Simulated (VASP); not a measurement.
VASP runs on InSe (space group P-6m2) share one base input (LDA (Ceperley-Alder, Perdew-Zunger), plane waves, VASP's LDA PAW potentials (set 64)) and change the settings named in each case.

File KPOINTS:
```
kpoints
0
gamma
 5 5 1
```

**POSCAR**
```
InSe
1
    4.0473300000     0.0000000000     0.0000000000
   -2.0236650000     3.5050910000     0.0000000000
    0.0000000000     0.0000000000    18.0520600000
In Se
4 4
Direct
  0.0000000000   0.0000000000   0.5773900000
  0.0000000000   0.0000000000   0.4226100000
  0.3333330000   0.6666670000   0.9226100000
  0.3333330000   0.6666670000   0.0773900000
  0.6666670000   0.3333330000   0.8530000000
  0.6666670000   0.3333330000   0.1470000000
  0.3333330000   0.6666670000   0.6470200000
  0.3333330000   0.6666670000   0.3529800000
```

### INCAR
```
! general
SYSTEM =InSe
PREC   =Accurate
ENCUT  =300
LREAL  =F
LASPH  =T

! electronic loop
EDIFF  =1E-6
NELM   =100
ALGO   =Normal
LMAXMIX=4

! smearing
ISMEAR =-1
SIGMA  =0.01

! ions
ISIF   =2

! output
LWAVE  =F
LCHARG =F
```

POTCAR, in this order: In_d Se (LDA.64 set). Program: vasp_std.

```json
[
 {"change": "base run", "E(σ→0) (eV/atom)": "-4.1340", "pressure (GPa)": "-2.34", "largest force (eV/Å)": "0.129"},
 {"change": "GGA = PS, POTCAR In_d Se (PBE.64 set)", "E(σ→0) (eV/atom)": "-3.8864", "pressure (GPa)": "___", "largest force (eV/Å)": "___"},
 {"change": "GGA_COMPAT = .FALSE., LNONCOLLINEAR = .TRUE., LSORBIT = .TRUE., MAGMOM = 0.0 0.0 0.0 0.0 0.0 0.0 0.0 0.0 0.0 0.0 0.0 0.0 0.0 0.0 0.0 0.0 0.0 0.0 0.0 0.0 0.0 0.0 0.0 0.0, program vasp_ncl", "E(σ→0) (eV/atom)": "-4.1632", "pressure (GPa)": "___", "largest force (eV/Å)": "___"},
 {"change": "KPOINTS 6×6×2 Γ-centred mesh", "E(σ→0) (eV/atom)": "-4.1388", "pressure (GPa)": "-2.37", "largest force (eV/Å)": "0.128"}
]
```

Task: Fill in the missing entries.

Result: 
- GGA = PS, POTCAR In_d Se (PBE.64 set), pressure (GPa): -0.89
- GGA = PS, POTCAR In_d Se (PBE.64 set), largest force (eV/Å): 0.089
- GGA_COMPAT = .FALSE., LNONCOLLINEAR = .TRUE., LSORBIT = .TRUE., MAGMOM = 0.0 0.0 0.0 0.0 0.0 0.0 0.0 0.0 0.0 0.0 0.0 0.0 0.0 0.0 0.0 0.0 0.0 0.0 0.0 0.0 0.0 0.0 0.0 0.0, program vasp_ncl, pressure (GPa): -2.35
- GGA_COMPAT = .FALSE., LNONCOLLINEAR = .TRUE., LSORBIT = .TRUE., MAGMOM = 0.0 0.0 0.0 0.0 0.0 0.0 0.0 0.0 0.0 0.0 0.0 0.0 0.0 0.0 0.0 0.0 0.0 0.0 0.0 0.0 0.0 0.0 0.0 0.0, program vasp_ncl, largest force (eV/Å): 0.130

Energies of different potentials or functionals have different zeros.  Unless said otherwise, spin-orbit coupling is left out, though it shifts the bands of the heavy elements here. At 300 eV the pressure can carry a Pulay error.

Left out are runs that ran out of time, are held back, or changed the cell or the kind of run, fixed moments of cells without a moment, rows past the twelfth, gaps on odd meshes, pressures of charged cells and columns that move by less than the noise.

The structure comes from a computed database's InSe entry (P-6m2); how it stands against other phases isn't given here. The cell was not relaxed at this level, forces remain on its atoms.
